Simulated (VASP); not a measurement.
**GaBAs$_{2}$ (ordered alloy on zincblende lattice): one PBEsol single-point calculation in two programs**

```cif
data_structure
_symmetry_space_group_name_H-M 'P 1'
_symmetry_Int_Tables_number 1
_cell_length_a 6.4905
_cell_length_b 6.4905
_cell_length_c 6.4905
_cell_angle_alpha 33.076
_cell_angle_beta 33.076
_cell_angle_gamma 33.076
_cell_volume 72.48
loop_
_atom_site_label
_atom_site_type_symbol
_atom_site_fract_x
_atom_site_fract_y
_atom_site_fract_z
_atom_site_occupancy
B1 B 0.99812 0.99812 0.99812 1
Ga1 Ga 0.49930 0.49930 0.49930 1
As1 As 0.36688 0.36688 0.36688 1
As2 As 0.88570 0.88570 0.88570 1
```

The two codes use different PAW datasets and cutoffs. VASP's cell holds 26 valence electrons and the unnamed code's 46. The unnamed code's stress includes a Pulay correction; VASP's doesn't.

Cutoffs: 520 eV in VASP, 420 eV in the unnamed code. k meshes: 8×8×8 and 8×8×8.

```csv
,VASP,unnamed code
gap between bands v and c,0.35 eV,0.35 eV
least direct gap,0.35 eV,0.35 eV
pressure,-0.5 GPa,-0.9 GPa
largest force,0.12 eV/Å,0.13 eV/Å
```

Band v is the last that the valence electrons fill when counted band by band, and c is the next. Levels in eV from the top of v, the unnamed code:

```tsv
point	v−1	v	c	c+1
Γ	0.00	0.00	0.35	1.66
L	-3.69	-2.22	0.98	2.40
B1	-3.60	-2.91	1.69	1.93
B	-3.60	-2.91	1.69	1.93
Z	-0.50	-0.50	0.48	2.53
X	-3.73	-2.91	1.41	3.19
Q	-3.73	-2.91	1.41	3.19
F	-2.08	-1.57	0.36	0.78
```

VASP:

```tsv
point	v−1	v	c	c+1
Γ	0.00	0.00	0.35	1.67
L	-3.71	-2.23	0.97	2.39
B1	-3.61	-2.92	1.68	1.92
B	-3.61	-2.92	1.68	1.92
Z	-0.50	-0.50	0.48	2.54
X	-3.74	-2.92	1.40	3.18
Q	-3.74	-2.92	1.40	3.18
F	-2.08	-1.57	0.35	0.77
```

Forces (eV/Å), VASP:

```tsv
atom	Fx	Fy	Fz
B	0.000	0.000	0.095
Ga	0.000	0.000	-0.059
As	0.000	0.000	-0.122
As	0.000	0.000	0.086
```

unnamed code:

```csv
atom,Fx,Fy,Fz
B,0.000,0.000,0.058
Ga,0.000,0.000,-0.051
As,0.000,0.000,-0.134
As,0.000,0.000,0.127
```

Time and hardware: the PBEsol single point behind this (4 atoms in its input) took 3 min of wall time on one MPI rank of Intel Xeon Platinum 8488C. The command was `mpirun -np 1 vasp_std`. The host was shared, so the time is rough.
